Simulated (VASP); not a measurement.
Computed with HSE06 screened hybrid, VASP's PBE PAW potentials (set 64) (plane waves; VASP).

VASP ran on this input.

**INCAR**
```
SYSTEM  =  Ga32As31S
PREC  =  Normal; ENCUT  =  400; LREAL  =  Auto
LASPH  =  T; ISYM  =  0; NELECT  =  260.0
EDIFF  =  1E-5; NELM  =  50; NELMIN  =  4
ALGO  =  Normal; LMAXMIX  =  4
ISMEAR  =  0; SIGMA  =  0.05
GGA  =  PE; LHFCALC  =  T; AEXX  =  0.25
HFSCREEN  =  0.2; PRECFOCK  =  Fast
ISIF  =  0
LWAVE  =  F; LCHARG  =  F
```

### POSCAR
```
Ga32As31S
1
   11.5222104216     0.0000000000     0.0000000000
    0.0000000000    11.5222104216     0.0000000000
    0.0000000000     0.0000000000    11.5222104216
Ga As S
32 31 1
Direct
  0.4995358959   0.0005970530   0.0005439211
  0.7496470239   0.2502559768   0.9993323917
  0.7494646390   0.9992981253   0.2501958888
  0.0002667907   0.9997355989   0.9996988506
  0.2503402921   0.2493572589   0.0003425041
  0.5003765546   0.4998063808   0.9991017339
  0.7506280313   0.7495064227   0.0004598251
  0.2505176203   0.0005309288   0.2496085120
  0.4980720961   0.2489049505   0.2481927788
  0.7493579255   0.4996340123   0.2493108239
  0.5001541750   0.9993000787   0.4994100383
  0.7504061550   0.2474442368   0.5007410962
  0.7506468892   0.0002619847   0.7497388278
  0.9994340084   0.5006203949   0.0005258508
  0.2497438265   0.7502778055   0.9997047196
  0.0006264319   0.2505597900   0.2503219683
  0.2489405017   0.4995464108   0.2502340862
  0.5005843679   0.7509213637   0.2501753280
  0.9996319196   0.0003737899   0.5006593086
  0.2493854364   0.2502920725   0.4995382348
  0.4973032599   0.5019562321   0.5011385028
  0.7496674700   0.7502746182   0.4994658433
  0.2496884831   0.9997154331   0.7502700125
  0.5003862738   0.2506674948   0.7506101125
  0.7495927201   0.4993050632   0.7500814146
  0.9991747855   0.7492089452   0.2496527725
  0.0000293393   0.4994785785   0.4995775033
  0.2501329293   0.7498321264   0.5007245943
  0.9992050563   0.2497307717   0.7492097518
  0.2503391019   0.5004983270   0.7496508646
  0.4996084776   0.7494372078   0.7494119175
  0.0003072748   0.7502971679   0.7502823287
  0.6252109821   0.1256946942   0.1255522536
  0.8742424290   0.3747005857   0.1255949022
  0.8745920229   0.1252765631   0.3744674429
  0.1250841644   0.1250214758   0.1250383302
  0.3752819725   0.3755412510   0.1251827715
  0.6246449140   0.6243834763   0.1255012161
  0.8750036468   0.8748778220   0.1249621547
  0.3755626510   0.1256419994   0.3751574932
  0.8737832098   0.6237770455   0.3749044192
  0.6244168893   0.1251225148   0.6246948313
  0.8738172489   0.3746993787   0.6237346387
  0.8750461790   0.1250242479   0.8748411412
  0.1247970173   0.6250688136   0.1249464078
  0.3750203415   0.8751953261   0.1249562999
  0.1249393064   0.3750136434   0.3751187864
  0.3750142262   0.6249901025   0.3742906275
  0.6250663444   0.8750236824   0.3750446741
  0.1249011956   0.1250461570   0.6249935427
  0.3752924410   0.3747477182   0.6245007845
  0.6250577437   0.6243325196   0.6242015893
  0.8749843699   0.8749998983   0.6249243173
  0.3750603147   0.1250642733   0.8750126460
  0.6250883330   0.3750410256   0.8749930114
  0.8749333876   0.6248943740   0.8749003109
  0.1248404885   0.8749780608   0.3749962400
  0.1249306807   0.6248907327   0.6249466070
  0.3749791475   0.8749156251   0.6249889568
  0.1248154238   0.3749972349   0.8749885803
  0.3749839523   0.6250694718   0.8747884099
  0.6249746299   0.8749471464   0.8750764542
  0.1250192477   0.8750110909   0.8750326587
  0.6229503461   0.3741874473   0.3757751934
```

### KPOINTS
```
Automatic mesh
0
Gamma
1 1 1
0 0 0
```

POTCAR, in this order: Ga As S (PBE.64 set). Program: vasp_gam. Read from the step before: WAVECAR.

Question: What will the output report for the number of irreducible k-points (NKPTS), largest plane-wave count, FFT grid (NGX, NGY, NGZ)?

Answer: 
The number of irreducible k-points (NKPTS) is 1 and the largest plane-wave count comes out as 13913. The FFT grid (NGX, NGY, NGZ) comes out as 56 × 56 × 56.

The cell is a supercell with a defect, built from GaAs (zinc blende): S_As, charge -3. The cell's shape comes from a PBE relaxation. The run is not spin-polarised, so no state with unpaired spins was tried.
